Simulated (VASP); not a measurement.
Here is the system:

```
TiSe2
1.0
    1.75029    -3.03158     0.00000
    1.75029     3.03158     0.00000
    0.00000     0.00000     6.39511
Ti Se
1 2
Direct
  0.00000   0.00000   0.00000
  0.33333   0.66667   0.23707
  0.66667   0.33333   0.76293
```

The numbers are results of MS2 meta-GGA, VASP's PBE PAW potentials (set 64) (plane waves; VASP 6.6.1), not measurements. Run with 520 eV cut-off, 10×10×5 Γ-centred mesh, first-order Methfessel-Paxton smearing of 0.10 eV, potentials Ti_sv Se.

The ions and cell shape at fixed volume are relaxed. Give the cell that the relaxation ends in.

```
TiSe2
1.0
    1.76603    -3.05886     0.00000
    1.76603     3.05886     0.00000
    0.00000     0.00000     6.28156
Ti Se
1 2
Direct
  0.00000   0.00000   0.00000
  0.33333   0.66667   0.24377
  0.66667   0.33333   0.75623
```
Space group P-3m1 (164), at a tolerance of 0.03 Å.

How much energy does the relaxation gain?

The energy (σ→0) changes by -5.0 meV/atom, in 6 ionic steps.

The compound is TiSe2 in the 1T layered structure. This cell is one point of a volume scan, at 0.97 of the reference volume. Symmetry was kept, so distortions that lower it aren't found.
